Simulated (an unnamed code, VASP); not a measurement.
**As (zigzag As chain) in two plane-wave programs**

Aim: how closely do two programs agree when they are given the same cell, functional and k mesh? The structure shown is the end of the unnamed-code relaxation below.

Calculated with the unnamed code; plane waves, with VASP 6.6.1 beside it; PBE, LDA and PBEsol.

### 1. Set-up

The cell holds 2 atoms: 2 As. Cell: a = 9.000 Å, b = 7.500 Å, c = 3.449 Å, α = 90.0°, β = 90.0°, γ = 90.0°. Vacuum lies along a and b. The structure's axis is c.

### 2. The unnamed code: relaxation, PBE

The unnamed code runs on its default PAW (the set named soft_2) files.

This run makes the geometry at which the two programs are then compared.

The input, input.yaml:

```yaml
crystal:
  lattice:
    - [9.0, 0.0, 0.0]
    - [0.0, 7.5, 0.0]
    - [0.0, 0.0, 3.9926890149]
  atoms:
    - { symbol: As, position: [0.441029155, 0.5, 0.0] }
    - { symbol: As, position: [0.558970845, 0.5, 0.5] }
kpoints:
  mp_grid: { grid: [1, 1, 21] }
scf:
  occupations: { method: fermi_dirac, width: 0.05 }
hamiltonian:
  xc: pbe
relax:
  cell: { fix: [a, b, alpha, beta, gamma] }
  max_steps: 60
```

Launch:

```console
> dft run input.yaml --threads 4 --pin off --max-ram 8192MiB --backend cpu --events-out ev --progress --plain --runs-dir out
```

Numbers of over 12 decimals in the logs are rounded to 6 here.

The log of the run:

```text
Engine: dft, aarch64-unknown-linux-gnu
Pseudopotentials: kind: paw
Pseudopotential: As, paw, valence charge 15, recommended cutoff 420 eV (normal), As.paw
Functional definition: PBE
  parameter kappa = 0.804
  parameter beta = 0.066725
  exchange = pbe_x(kappa = kappa, mu = beta*pi^2/3)
  correlation = pbe_c(beta = beta)
Crystal: 2 atoms, lattice volume = 269.507 Å³
Basis set: ecut = 420 eV, 5275 PW (Γ), exchange–correlation on 128×108×54 points (8 copies of the dense FFT grid, shifted against one another)
Bands: 19, of which v1, the nominal top of the filled ones, is band 15 counted from 1 (14 counted from 0)
Symmetry: 8 space group operations
Space group: Pmma (ITA 51), of the structure as read, at distance tolerance 6.5e-5 Å
k-points: 11 of 21
Non-local potential: As, projectors of the file, l = 0: 2, l = 1: 2, l = 2: 3, l = 3: 1
PAW form: soft (Blöchl's): semilocal exchange-correlation on the pseudo side does not see the compensation charge
PAW one-centre angular grid: As, 590 points (default); XC on 64 Gauss nodes
Initial density: superposition of atomic densities (neutral atoms: chi_scale 0, normalization atom), corrected by the library's trained network
Initial wavefunctions: pseudopotential atomic-orbital guess
Functional: x = pbe(κ = 0.804, μ = 0.219515), c = pbe(β = 0.066725)
SCF iter   1: F=—  HF=-9710.338477 eV  |F-HF|=—  |Δ(HF+E_count)|=         —  Δρ=3.29e-3  dr2=4.26e-2  ethr=1.77e-3  ⟨swp⟩=6.2  Hψ=1054  notcnv=0
preconditioner: auto → LDOS  [metal: Δε(μ)=0.010 eV  Ē_g=8.909 eV  σ=0.050 eV  W_gap=0.05  n_scr=30 (ndim 8)  ℏωp=7.2 eV  f_vac=0.715  D(μ)=2.13/eV (n_scr^D=8)  β→1.0]
SCF iter   2: F=—  HF=-9710.332060 eV  |F-HF|=—  |Δ(HF+E_count)|=   6.42e-3  Δρ=2.17e-3  dr2=1.54e-2  ethr=1.42e-4  ⟨swp⟩=4.2  Hψ=535  notcnv=0
SCF iter   3: F=—  HF=-9710.329070 eV  |F-HF|=—  |Δ(HF+E_count)|=   2.99e-3  Δρ=3.91e-4  dr2=9.68e-4  ethr=5.13e-5  ⟨swp⟩=3.0  Hψ=418  notcnv=0
SCF iter   4: F=—  HF=-9710.329007 eV  |F-HF|=—  |Δ(HF+E_count)|=   6.26e-5  Δρ=9.99e-5  dr2=6.03e-5  ethr=3.23e-6  ⟨swp⟩=2.0  Hψ=295  notcnv=0
SCF iter   5: F=—  HF=-9710.329047 eV  |F-HF|=—  |Δ(HF+E_count)|=   3.91e-5  Δρ=2.61e-5  dr2=3.35e-6  ethr=2.01e-7  ⟨swp⟩=2.2  Hψ=298  notcnv=0
SCF iter   6: F=—  HF=-9710.329046 eV  |F-HF|=—  |Δ(HF+E_count)|=   9.56e-7  Δρ=9.99e-6  dr2=5.63e-7  ethr=1.12e-8  ⟨swp⟩=2.0  Hψ=375  notcnv=0
SCF iter   7: F=-9710.329045 eV  HF=-9710.329045 eV  |F-HF|=5.17e-9  |Δ(HF+E_count)|=   2.19e-7  Δρ=2.36e-6  dr2=2.48e-8  ethr=3.33e-10  ⟨swp⟩=5.0  Hψ=784  notcnv=0
SCF 1 converged in 7 iterations: F = -9710.329045 eV  dr2 = 2.48e-8
  greatest PAW one-centre occupation: 0.999 electrons in one spin orbital (limit 2), on the As atom at site 1 (counted from 0), in its partial waves of l = 2
relax step   1: F+E_penalty+E_count = -9710.32904538 eV  Δ(F+E_penalty+E_count) = +0.000e0 eV  max|allowed force component| = 1.937e0 eV/Å  Δτ_max = 0.0000 Å  P = +1.004 GPa  Ω = 269.507 Å³  fix = [a, b, alpha, beta, gamma]  reactions: a +1.226, b +0.115 GPa  (7 SCF iters, dr2 threshold 1.00e-7 eV, accepted)
[...]
relax step   5: F+E_penalty+E_count = -9711.40947652 eV  Δ(F+E_penalty+E_count) = -2.721e-2 eV  max|allowed force component| = 4.133e-3 eV/Å  Δτ_max = 0.0133 Å  P = -0.021 GPa  Ω = 233.495 Å³  energy of the carried Pulay correction = +8.850e-4 eV  fix = [a, b, alpha, beta, gamma]  reactions: a -0.074, b +0.120 GPa  (5 SCF iters, dr2 threshold 2.00e-7 eV, accepted)
[...]
relax step   6: F+E_penalty+E_count = -9711.40928391 eV  Δ(F+E_penalty+E_count) = +1.926e-4 eV  max|allowed force component| = 4.589e-2 eV/Å  Δτ_max = 0.0042 Å  P = +0.038 GPa  Ω = 231.914 Å³  energy of the carried Pulay correction = +9.267e-4 eV  fix = [a, b, alpha, beta, gamma]  (5 SCF iters, dr2 threshold 3.05e-8 eV, rejected (line search))
[...]
relax step   7: F+E_penalty+E_count = -9711.40973755 eV  Δ(F+E_penalty+E_count) = -2.610e-4 eV  max|allowed force component| = 5.401e-4 eV/Å  Δτ_max = 0.0012 Å  P = +0.012 GPa  Ω = 232.841 Å³  energy of the carried Pulay correction = +9.022e-4 eV  fix = [a, b, alpha, beta, gamma]  reactions: a -0.079, b +0.120 GPa  (7 SCF iters, accepted)
[...]
relax step   8: F+E_penalty+E_count = -9711.40918044 eV  Δ(F+E_penalty+E_count) = +5.571e-4 eV  max|allowed force component| = 6.589e-4 eV/Å  Δτ_max = 0.0000 Å  P = +0.011 GPa  Ω = 232.841 Å³  fix = [a, b, alpha, beta, gamma]  reactions: a -0.079, b +0.119 GPa  stress off target by 8.35e-3 GPa on what of the cell is left free  SCF on the basis re-selected at this cell (its energy is not comparable with the rows above)  (5 SCF iters)
basis re-selected at this cell: Δ(F+E_penalty+E_count) = +5.571e-4 eV, ΔP = -0.001 GPa vs the last step (what re-selecting the basis moved, of the pressure what is left beyond the Pulay correction that the steps carried, after the strain that the cell walked since its last selection, with what the two solves' SCF thresholds leave and, on support functions, any second-order correction that the steps lacked; it is no measure of the basis error at this ecutwfc). The dense FFT grid was sized anew with the basis: this SCF ran on 64×54×24 points, the steps before it on 64×54×27, so part of this shift can come from that change (see relax.cell in the input reference). [rest of the remark cut]
SCF converged after 5 iterations
Free energy (F): -9711.409180 eV
Harris-Foulkes:  -9711.409180 eV  (|F-HF|=5.46e-12)
Internal energy: -9711.407435 eV  (E = F + TS)
E sigma→0 (E₀):  -9711.408308 eV
Entropy (-TS):   -0.001745 eV (-0.873 meV/atom)
Fermi energy:    -2.303160 eV
--- Per-component energies (eV) ---
  E_band       = -822.997099
  E_kinetic    = 202.919238
  E_local      = -8595.400451  (includes V_loc(G=0)·N_el)
  E_nonlocal   = -1341.558518
  E_hartree    = 4300.132593
  E_xc         = -156.394958
  E_vxc        = -155.421648  (∫ρ·V_xc dr)
  E_paw        = -3669.058849  (= ΣΔE_a)
  E_vpaw       = 466.199239  (= ΣTr[D̂ρ^β])
  E_aug_tail   = 0.000017  (compensation charges beyond the density's cutoff)
  E_ewald      = -452.046508
  E_smearing   = -0.001745  (= −TS)
  E_closure    = 0.000000  (closes the sum)
  Σ components = -9711.409180   (vs F -9711.409180, Δ=0.00e0)
--- Forces (eV/Å), atoms counted from 1 ---
  atom   1  As    -0.00065886     0.00000000     0.00000000
  atom   2  As     0.00065886     0.00000000     0.00000000
  max |Σ_I F_I| component: 1.08e-19 eV/Å
--- Stress (GPa, compression-positive) ---
       -0.079493       0.000000       0.000000
        0.000000       0.119409       0.000000
        0.000000       0.000000      -0.008348
  P = ⅓ Tr σ = 0.0105 GPa (0.105 kbar)
--- Relaxed structure (7 steps of the walk, 6 accepted, 1 SCFs on fresh bases) ---
  F+E_penalty+E_count = -9711.40918044 eV   max|allowed force component| = 6.589e-4 eV/Å   (the final SCF, on the basis selected at the relaxed cell)
  cell:  # Å, volume = 232.8411 Å³
    - [9.0, 0.0, 0.0]
    - [0.0, 7.5, 0.0]
    - [0.0, 0.0, 3.449498]
  atoms:
    - { symbol: As, position: [0.410853, 0.5, 0.0] }
    - { symbol: As, position: [0.589147, 0.5, 0.500000] }
```

Wall time 6.2 s (4 threads of Arm Neoverse V2, shared host).

In the SCF lines HF is the Harris–Foulkes energy and dr2 the Hartree energy of the density residual, in eV; the loop may stop once dr2 is under the threshold and the program's other checks hold. Hψ counts applications of the Hamiltonian.

### 3. VASP: single point, PBE

The same cell, functional, mesh and smearing now go to VASP, with its own data sets.

Lines of VASP's logs that name or quote its potential files are left out.

The input, INCAR:

```
SYSTEM = As
PREC = Accurate
ENCUT = 500
EDIFF = 1E-06
NELM = 120
ISMEAR = -1
SIGMA = 0.05
LREAL = .FALSE.
ALGO = Normal
GGA = PE
NBANDS = 11
LORBIT = 11
LWAVE = .FALSE.
LCHARG = .FALSE.
ISIF = 2
LASPH = .TRUE.
GGA_COMPAT = .FALSE.
EFERMI = MIDGAP
KPAR = 2
```

The input, POSCAR:

```
As
1.0
    9.0000000000      0.0000000000      0.0000000000
    0.0000000000      7.5000000000      0.0000000000
    0.0000000000      0.0000000000      3.4494984431
As
2
Direct
    0.4108528942      0.5000000000      0.0000000000
    0.5891471058      0.5000000000      0.5000000000
```

The input, KPOINTS:

```
Automatic mesh
0
Gamma
1 1 21
0 0 0
```

The projector-augmented-wave data sets are As (PBE family, release 64).

Launch:

```console
> mpirun -np 2 vasp_std
```

The log of the run:

```text
[banner, memory and clock lines left out]
running    2 mpi-ranks, on    1 nodes
 distrk:  each k-point on    1 cores,    2 groups
 distr:  one band on    1 cores,    1 groups

 POSCAR found type information on POSCAR As
 POSCAR found :  1 types and       2 ions
 LDA part: xc-table for (Slater+PW92), standard interpolation
 POSCAR, INCAR and KPOINTS ok, starting setup
 FFT: planning ... GRIDC
 FFT: planning ... GRID_SOFT
 FFT: planning ... GRID
 WAVECAR not read
 entering main loop
       N       E                     dE             d eps       ncg     rms          rms(c)
DAV:   1     0.523598079532E+02    0.52360E+02   -0.27952E+03   242   0.572E+02
DAV:   2    -0.316461534785E+01   -0.55524E+02   -0.53357E+02   374   0.907E+01
DAV:   3    -0.851454984734E+01   -0.53499E+01   -0.53404E+01   310   0.378E+01
DAV:   4    -0.862136585681E+01   -0.10682E+00   -0.10678E+00   319   0.624E+00
DAV:   5    -0.862239934141E+01   -0.10335E-02   -0.10335E-02   316   0.578E-01    0.330E+00
DAV:   6    -0.852463070144E+01    0.97769E-01   -0.68388E-02   294   0.128E+00    0.188E+00
DAV:   7    -0.847056403404E+01    0.54067E-01   -0.12991E-01   299   0.176E+00    0.170E-01
DAV:   8    -0.846989206453E+01    0.67197E-03   -0.36819E-03   271   0.367E-01    0.605E-02
DAV:   9    -0.847000562843E+01   -0.11356E-03   -0.22062E-04   293   0.892E-02    0.369E-02
DAV:  10    -0.847040517669E+01   -0.39955E-03   -0.15376E-04   242   0.790E-02    0.156E-02
DAV:  11    -0.847071213068E+01   -0.30695E-03   -0.12019E-04   248   0.651E-02    0.845E-03
DAV:  12    -0.847083269289E+01   -0.12056E-03   -0.39154E-05   245   0.435E-02    0.407E-03
DAV:  13    -0.847086178673E+01   -0.29094E-04   -0.88121E-06   242   0.184E-02    0.990E-04
DAV:  14    -0.847086570956E+01   -0.39228E-05   -0.12795E-06   245   0.704E-03    0.995E-04
DAV:  15    -0.847086610438E+01   -0.39483E-06   -0.17178E-07   263   0.218E-03
   1 F= -.84708661E+01 E0= -.84700010E+01  d E =-.173028E-02
```

Parts of OUTCAR (step 3):

```text
ion  position               nearest neighbor table
   1  0.411  0.500  0.000-   2 2.36   2 2.36
   2  0.589  0.500  0.500-   1 2.36   1 2.36

  LATTYP: Found a simple orthorhombic cell.
 ALAT       =     3.4494984431
 B/A-ratio  =     2.1742291303
 C/A-ratio  =     2.6090749564

 Subroutine GETGRP returns: Found  8 space group operations
 (whereof  4 operations were pure point group operations)

The static configuration has the point symmetry C_2v.
 The point group associated with its full space group is D_2h.

 Found     11 irreducible k-points:

   k-points           NKPTS =     11   k-points in BZ     NKDIM =     11   number of bands    NBANDS=     11

   dimension x,y,z NGX =    70 NGY =   56 NGZ =   28
   dimension x,y,z NGXF=   140 NGYF=  112 NGZF=   56

   ENCUT  =  500.0 eV  36.75 Ry    6.06 a.u.  16.41 13.67  6.29*2*pi/ulx,y,z

   NELECT =      10.0000    total number of electrons

 k-points in reciprocal lattice and weights: Automatic mesh
   0.00000000  0.00000000  0.00000000       0.048
   0.00000000  0.00000000  0.04761905       0.095
   0.00000000  0.00000000  0.09523810       0.095
   0.00000000  0.00000000  0.14285714       0.095
   0.00000000  0.00000000  0.19047619       0.095
   0.00000000  0.00000000  0.23809524       0.095
   0.00000000  0.00000000  0.28571429       0.095
   0.00000000  0.00000000  0.33333333       0.095
   0.00000000  0.00000000  0.38095238       0.095
   0.00000000  0.00000000  0.42857143       0.095
   0.00000000  0.00000000  0.47619048       0.095

 average (electrostatic) potential at core
       1 -57.5979       2 -57.5979

 E-fermi :  -3.2905

 k-point     1 :       0.0000    0.0000    0.0000
  band No.  band energies     occupation
      1     -16.1400      2.00000
      2     -10.4458      2.00000
      3      -5.7879      2.00000
      4      -4.2879      2.00000
      5      -4.1128      2.00000
      6      -1.5710      0.00000
      7      -0.5318      0.00000
      8       0.6066      0.00000
      9       1.8590      0.00000
     10       1.9912      0.00000
    ...

 k-point     2 :       0.0000    0.0000    0.0476
  band No.  band energies     occupation
      1     -16.1132      2.00000
      2     -10.4515      2.00000
      3      -5.7627      2.00000
      4      -4.5106      2.00000
      5      -4.1079      2.00000
      6      -1.5695      0.00000
      7      -0.2653      0.00000
      8       0.6204      0.00000
      9       1.7078      0.00000
     10       2.0376      0.00000
    ...

 k-point     3 :       0.0000    0.0000    0.0952
  band No.  band energies     occupation
      1     -16.0330      2.00000
      2     -10.4739      2.00000
      3      -5.6872      2.00000
      4      -5.0274      2.00000
      5      -4.0974      2.00000
      6      -1.5681      0.00000
      7       0.3729      0.00000
      8       0.6361      0.00000
      9       1.3915      0.00000
     10       2.1326      0.00000
    ...

  Total        0.0510411      0.1705541      0.1206616      0.0000000      0.0000000      0.0000000
  in kB        0.3512131      1.1735810      0.8302713      0.0000000      0.0000000      0.0000000
  external PRESSURE =       0.7850218 kB  Pullay stress =       0.0000000 kB

  energy-cutoff  :      500.00
  volume of cell :      232.84
      direct lattice vectors                 reciprocal lattice vectors
     9.000000000  0.000000000  0.000000000     0.111111111  0.000000000  0.000000000
     0.000000000  7.500000000  0.000000000     0.000000000  0.133333333  0.000000000
     0.000000000  0.000000000  3.449498443     0.000000000  0.000000000  0.289897217

 POSITION                                       TOTAL-FORCE (eV/Angst)
 -----------------------------------------------------------------------------------
      3.69768      3.75000      0.00000        -0.106141      0.000000      0.000000
      5.30232      3.75000      1.72475         0.106141      0.000000      0.000000
 -----------------------------------------------------------------------------------
    total drift:                                0.000000     -0.000000     -0.000000

  FREE ENERGIE OF THE ION-ELECTRON SYSTEM (eV)
  ---------------------------------------------------
  free  energy   TOTEN  =        -8.4708661044 eV

  energy  without entropy=       -8.4691358220  energy(sigma->0) =       -8.47000096

 total charge
# of ion       s       p       d       tot
------------------------------------------
    1        1.293   1.386   0.040   2.719
    2        1.293   1.386   0.040   2.719
--------------------------------------------------
tot          2.586   2.771   0.080   5.437

[... 3 further parts left out ...]
```

### 4. Differences

Known differences besides the potentials themselves: the data sets hold 30 valence electrons in the unnamed code (on its default PAW (the set named soft_2) files) and 10 in VASP; the cutoff is 420 eV in the unnamed code and 500 eV in VASP; the unnamed code's pressure holds a Pulay correction, VASP's none. Total energies have different zeros and are not compared.

Both answers:

```
              quantity  unnamed  VASP  difference
        pressure (GPa)    0.01   0.08       -0.07
gap on the k mesh (eV)   0.398  0.399      -0.001
```

Forces (eV/Å; atoms numbered as in POSCAR):

```
atom       unnamed x, y, z          VASP x, y, z
 As1  -0.001, 0.000, 0.000  -0.106, 0.000, 0.000
 As2   0.001, 0.000, 0.000   0.106, 0.000, 0.000
```

The forces differ by 61 meV/Å r.m.s., where the r.m.s. force is 0.000 eV/Å in the unnamed code and 0.061 eV/Å in VASP: the atoms lie near their places of rest in the unnamed code, so a percentage would say little (all taken over all components). A gap on the mesh is an upper bound, since the band edges may lie between its points.

### 5. The unnamed code: relaxation, LDA

This run makes the geometry at which the two programs are then compared. The cell compared in this pair holds 227.71 Å³, against 232.84 Å³ for the pair before.

The structure compared here is the end of the unnamed-code relaxation.

input.yaml, the sections that differ from step 2:

```yaml
crystal:
  lattice:
    - [9.0, 0.0, 0.0]
    - [0.0, 7.5, 0.0]
    - [0.0, 0.0, 3.9926890149]
  atoms:
    - { symbol: As, position: [0.441029155, 0.5, 0.0], spin: 0.3 }
    - { symbol: As, position: [0.558970845, 0.5, 0.5], spin: 0.3 }
magnetization:
  spin_polarized: true
hamiltonian:
  xc: lda
# kpoints, scf, relax: as in step 2
```

Launch:

```console
> dft run input.yaml --threads 4 --pin off --max-ram 8192MiB --backend cpu --events-out ev --progress --plain --runs-dir out
```

The log of the run:

```text
[...]
Crystal: 2 atoms, lattice volume = 269.507 Å³
Basis set: ecut = 420 eV, 5275 PW (Γ)
Bands: 20, of which v1, the nominal top of the filled ones, is band 15 counted from 1 (14 counted from 0)
Symmetry: 8 space group operations
[...]
k-points: 11 of 21
[...]
Starting moments: Σ|m| = 0.6 μB on 2 of 2 sites
[...]
0.000000       0.000000       0.016505
  P = ⅓ Tr σ = 0.0121 GPa (0.121 kbar)
--- Relaxed structure (6 steps of the walk, 6 accepted, 1 SCFs on fresh bases) ---
[...]
cell:  # Å, volume = 227.7135 Å³
    - [9.0, 0.0, 0.0]
    - [0.0, 7.5, 0.0]
    - [0.0, 0.0, 3.373534]
  atoms:
    - { symbol: As, position: [0.411786, 0.5, 0.0] }
    - { symbol: As, position: [0.588214, 0.5, 0.500000] }
[key lines of the parts left out:]
SCF converged after 6 iterations
Magnetization: -0.0000 μB (15.0000 up, 15.0000 down)
Free energy (F): -9545.864738 eV
Fermi energy:    -2.455620 eV
```

Run time: 12 s. Hardware: 4 threads of Arm Neoverse V2, shared host.

### 6. VASP: single point, LDA

The same cell, functional (in two slightly different forms), mesh and smearing now go to VASP, with its own data sets.

The input, INCAR:

```
SYSTEM = As
PREC = Accurate
ENCUT = 500
EDIFF = 1E-06
NELM = 200
ISMEAR = -1
SIGMA = 0.05
LREAL = .FALSE.
ALGO = Normal
GGA = CA
NBANDS = 12
ISPIN = 2
MAGMOM = 0 0
LORBIT = 11
LWAVE = .FALSE.
LCHARG = .FALSE.
ISIF = 2
LASPH = .TRUE.
GGA_COMPAT = .FALSE.
KPAR = 2
```

The input, POSCAR:

```
As
1.0
    9.0000000000      0.0000000000      0.0000000000
    0.0000000000      7.5000000000      0.0000000000
    0.0000000000      0.0000000000      3.3735336719
As
2
Direct
    0.4117858374      0.5000000000      0.0000000000
    0.5882141626      0.5000000000      0.5000000000
```

KPOINTS is that of step 3.

PAW data sets: As (LDA family, release 64).

Launch:

```console
> mpirun -np 2 vasp_std
```

The log of the run:

```text
[banner, memory and clock lines left out]
running    2 mpi-ranks, on    1 nodes
[...]
LDA part: xc-table for (Slater(with rela. corr.)+CA(PZ))
 , standard interpolation
 POSCAR, INCAR and KPOINTS ok, starting setup
[...]
entering main loop
       N       E                     dE             d eps       ncg     rms          rms(c)
DAV:   1     0.496252537138E+02    0.49625E+02   -0.29531E+03   528   0.538E+02
DAV:   2    -0.367267187779E+01   -0.53298E+02   -0.50904E+02   780   0.902E+01
DAV:   3    -0.940460181486E+01   -0.57319E+01   -0.57094E+01   724   0.364E+01
DAV:   4    -0.949817321277E+01   -0.93571E-01   -0.93541E-01   608   0.560E+00
[...]
DAV:  15    -0.929000104124E+01   -0.71378E-05   -0.97591E-07   576   0.279E-03    0.149E-03
DAV:  16    -0.929000273177E+01   -0.16905E-05   -0.30411E-07   572   0.161E-03    0.311E-04
DAV:  17    -0.929000293352E+01   -0.20174E-06   -0.38016E-08   544   0.685E-04
   1 F= -.92900029E+01 E0= -.92893057E+01  d E =-.139442E-02  mag=    -0.0000
```

Hardware: 2 MPI ranks of Intel Xeon Platinum 8559C (Emerald Rapids), shared host.

Parts of OUTCAR (step 6):

```text
  Total        0.1025644      0.1558483      0.2298037      0.0000000      0.0000000      0.0000000
  in kB        0.7216364      1.0965385      1.6168835      0.0000000      0.0000000      0.0000000
  external PRESSURE =       1.1450195 kB  Pullay stress =       0.0000000 kB

 POSITION                                       TOTAL-FORCE (eV/Angst)
 -----------------------------------------------------------------------------------
      3.70607      3.75000      0.00000        -0.139182      0.000000      0.000000
      5.29393      3.75000      1.68677         0.139182      0.000000      0.000000
 -----------------------------------------------------------------------------------
    total drift:                                0.000000     -0.000000      0.000000

  FREE ENERGIE OF THE ION-ELECTRON SYSTEM (eV)
  ---------------------------------------------------
  free  energy   TOTEN  =        -9.2900029335 eV

  energy  without entropy=       -9.2886085156  energy(sigma->0) =       -9.28930572

 magnetization (x)
# of ion       s       p       d       tot
------------------------------------------
    1        0.000   0.000  -0.000   0.000
    2        0.000   0.000  -0.000   0.000
--------------------------------------------------
tot          0.000   0.000  -0.000   0.000

[... 3 further parts left out ...]
[key lines of the parts left out:]
E-fermi :  -3.4188
```

[end of part 1 of 2]

[Lines on the potential files, build, host, timing and source positions are cut from VASP's logs without a mark.]

[Logs are printed without paths, hosts, clocks, repeated set-up lines and the standing remarks that a program may print on its own settings, such as how far it seeks lower states.]

[Hosts, paths, dates, database ids (printed as entryN), source tags and the programs' standing remarks are cut or masked in the printed files.]

[VASP runs that did not converge can be left out without a line of their own.]
